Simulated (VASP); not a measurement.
Level of theory: MS2 meta-GGA, VASP's PBE PAW potentials (set 64) (plane waves; VASP).

The input files of a VASP run:

KPOINTS:
```
Regular mesh
0
gamma
  7 7 2
```

POSCAR:
```
MoSe2
1.0
  1.6445312863  -2.8484121631   0.0000000000
  1.6445312863   2.8484121631   0.0000000000
  0.0000000000   0.0000000000  13.7921434886
Mo Se
2 4
direct
  0.3333330000   0.6666670000   0.2500000000
  0.6666670000   0.3333330000   0.7500000000
  0.3333330000   0.6666670000   0.8705670609
  0.6666670000   0.3333330000   0.3705670609
  0.6666670000   0.3333330000   0.1294329391
  0.3333330000   0.6666670000   0.6294329391
```

INCAR:
```
LASPH  =  .TRUE.   ! aspherical one-centre terms
EDIFF  =  1E-6
NSW  =  60   ! most ionic steps
EDIFFG  =  -0.02   ! ionic stop
LMIXTAU  =  .TRUE.
METAGGA  =  MS2
ISIF  =  3   ! ions, shape and volume
SIGMA  =  0.05   ! width (eV)
LWAVE  =  .FALSE.
SYSTEM  =  MoSe2
IBRION  =  2
ALGO  =  Normal   ! blocked Davidson
PREC  =  Accurate
LREAL  =  .FALSE.
ENCUT  =  520   ! plane-wave cut-off (eV)
NELM  =  100   ! most electronic steps
LMAXMIX  =  4   ! l cut-off of mixed one-centre charges
ISMEAR  =  0   ! Gaussian
LCHARG  =  .FALSE.
```

POTCAR, in this order: Mo_sv Se (PBE.64 set). Program: vasp_std.

Output of the run:

OSZICAR:
```
       N       E                     dE             d eps       ncg     rms          rms(c)
DAV:   1     0.374368987375E+03    0.37437E+03   -0.27151E+04  1120   0.145E+03
DAV:   2    -0.721500457759E+02   -0.44652E+03   -0.43706E+03  1226   0.373E+02
DAV:   3    -0.953993510806E+02   -0.23249E+02   -0.23073E+02  1230   0.738E+01
DAV:   4    -0.959296209972E+02   -0.53027E+00   -0.52796E+00  1235   0.104E+01
DAV:   5    -0.959449210232E+02   -0.15300E-01   -0.15296E-01  1265   0.149E+00    0.422E+01
DAV:   6    -0.730716575156E+02    0.22873E+02   -0.21381E+01   992   0.432E+01    0.713E+00
DAV:   7    -0.519692172172E+02    0.21102E+02   -0.16513E+01   999   0.271E+01    0.480E+00
DAV:   8    -0.616290400798E+02   -0.96598E+01   -0.84165E+00   992   0.232E+01    0.357E+00
DAV:   9    -0.488326225610E+02    0.12796E+02   -0.62902E+00   992   0.224E+01    0.136E+00
DAV:  10    -0.428173463217E+02    0.60153E+01   -0.65465E+00   992   0.211E+01    0.154E+00
DAV:  11    -0.427303671907E+02    0.86979E-01   -0.81073E-02  1283   0.228E+00    0.142E+00
DAV:  12    -0.429047181294E+02   -0.17435E+00   -0.18578E-01  1013   0.438E+00    0.141E+00
DAV:  13    -0.432671059187E+02   -0.36239E+00   -0.51425E-01   992   0.626E+00    0.847E-01
DAV:  14    -0.423149076986E+02    0.95220E+00   -0.31317E+00  1013   0.134E+01    0.144E+00
DAV:  15    -0.429213123814E+02   -0.60640E+00   -0.86212E-01  1013   0.655E+00    0.114E+00
DAV:  16    -0.429256146487E+02   -0.43023E-02   -0.28067E-02  1139   0.125E+00    0.962E-01
DAV:  17    -0.431131084665E+02   -0.18749E+00   -0.12149E-01  1006   0.299E+00    0.854E-01
DAV:  18    -0.429459617738E+02    0.16715E+00   -0.26717E-01  1006   0.440E+00    0.762E-01
DAV:  19    -0.423256304185E+02    0.62033E+00   -0.92942E-01   992   0.642E+00    0.380E-01
DAV:  20    -0.423467225878E+02   -0.21092E-01   -0.16739E-02  1090   0.859E-01    0.380E-01
DAV:  21    -0.423468018911E+02   -0.79303E-04   -0.42746E-04  1347   0.909E-02    0.380E-01
DAV:  22    -0.423481636705E+02   -0.13618E-02   -0.29897E-04  1083   0.150E-01    0.374E-01
DAV:  23    -0.423516706415E+02   -0.35070E-02   -0.11948E-03  1069   0.286E-01    0.380E-01
DAV:  24    -0.423492849515E+02    0.23857E-02   -0.11892E-02  1205   0.553E-01    0.551E-01
DAV:  25    -0.423509669596E+02   -0.16820E-02   -0.16918E-03  1166   0.213E-01    0.478E-01
DAV:  26    -0.423428238962E+02    0.81431E-02   -0.34495E-03  1090   0.318E-01    0.561E-01
DAV:  27    -0.423327285945E+02    0.10095E-01   -0.13767E-02  1055   0.578E-01    0.504E-01
DAV:  28    -0.423314644183E+02    0.12642E-02   -0.71191E-03  1112   0.443E-01    0.474E-01
DAV:  29    -0.423379352194E+02   -0.64708E-02   -0.28766E-03  1104   0.416E-01    0.403E-01
DAV:  30    -0.423353812831E+02    0.25539E-02   -0.78569E-03  1027   0.445E-01    0.534E-01
DAV:  31    -0.423377891228E+02   -0.24078E-02   -0.12497E-03  1190   0.221E-01    0.590E-01
DAV:  32    -0.423379936305E+02   -0.20451E-03   -0.17210E-04  1131   0.679E-02    0.599E-01
DAV:  33    -0.423386603034E+02   -0.66667E-03   -0.46100E-04  1097   0.957E-02    0.646E-01
DAV:  34    -0.423392867093E+02   -0.62641E-03   -0.37480E-04  1179   0.968E-02    0.720E-01
DAV:  35    -0.423393205171E+02   -0.33808E-04   -0.69278E-05  1158   0.465E-02    0.685E-01
DAV:  36    -0.423401941225E+02   -0.87361E-03   -0.62053E-03  1060   0.405E-01    0.392E-01
DAV:  37    -0.423404937155E+02   -0.29959E-03   -0.18298E-03  1269   0.209E-01    0.233E-01
DAV:  38    -0.423405454925E+02   -0.51777E-04   -0.19706E-04  1202   0.738E-02    0.190E-01
DAV:  39    -0.423406274431E+02   -0.81951E-04   -0.44858E-05  1169   0.388E-02    0.169E-01
DAV:  40    -0.423408734908E+02   -0.24605E-03   -0.49923E-04  1144   0.140E-01    0.108E-01
DAV:  41    -0.423409227264E+02   -0.49236E-04   -0.24215E-04  1169   0.929E-02    0.722E-02
DAV:  42    -0.423409118280E+02    0.10898E-04   -0.89562E-05  1307   0.487E-02    0.576E-02
DAV:  43    -0.423409168062E+02   -0.49782E-05   -0.17952E-05  1167   0.285E-02    0.427E-02
DAV:  44    -0.423409126463E+02    0.41599E-05   -0.57334E-06  1011   0.144E-02    0.325E-02
DAV:  45    -0.423409046971E+02    0.79492E-05   -0.50197E-05  1001   0.346E-02    0.899E-03
DAV:  46    -0.423409025683E+02    0.21288E-05   -0.12518E-05  1120   0.161E-02    0.599E-03
DAV:  47    -0.423409025920E+02   -0.23674E-07   -0.12233E-06   636   0.694E-03
   1 F= -.42340903E+02 E0= -.42340903E+02  d E =-.423409E+02
```

**OUTCAR**
```
------------------------ aborting loop because EDIFF is reached ----------------------------------------
  FORCE on cell =-STRESS in cart. coord.  units (eV):
  Direction    XX          YY          ZZ          XY          YZ          ZX
  --------------------------------------------------------------------------------------
  Total       -0.0199065     -0.0199066      0.0732705      0.0000000     -0.0000000      0.0000000
  in kB       -0.2468311     -0.2468311      0.9085164      0.0000000     -0.0000000      0.0000000
  external PRESSURE =       0.1382847 kB  Pullay stress =       0.0000000 kB
  volume of cell :      129.21
      direct lattice vectors                 reciprocal lattice vectors
     1.644531286 -2.848412163  0.000000000     0.304037998 -0.175536394  0.000000000
     1.644531286  2.848412163  0.000000000     0.304037998  0.175536394  0.000000000
     0.000000000  0.000000000 13.792143489     0.000000000  0.000000000  0.072505046
 POSITION                                       TOTAL-FORCE (eV/Angst)
 -----------------------------------------------------------------------------------
      1.64453      0.94947      3.44804         0.000000     -0.000000      0.000000
      1.64453     -0.94947     10.34411         0.000000      0.000000      0.000000
      1.64453      0.94947     12.00699        -0.000000     -0.000000     -0.001649
      1.64453     -0.94947      5.11091        -0.000000      0.000000     -0.001649
      1.64453     -0.94947      1.78516        -0.000000      0.000000      0.001649
      1.64453      0.94947      8.68123        -0.000000     -0.000000      0.001649
 -----------------------------------------------------------------------------------
    total drift:                                0.000000      0.001554     -0.000030
  FREE ENERGIE OF THE ION-ELECTRON SYSTEM (eV)
  ---------------------------------------------------
  free  energy   TOTEN  =       -42.3409025920 eV

  energy  without entropy=      -42.3409025920  energy(sigma->0) =      -42.34090259

 reached required accuracy - stopping structural energy minimisation
```
(Selected blocks of OUTCAR.)

The compound is MoSe2 in the 2H layered structure. It was relaxed first, which changed the volume by +7 %. The start is the result of an earlier pass.
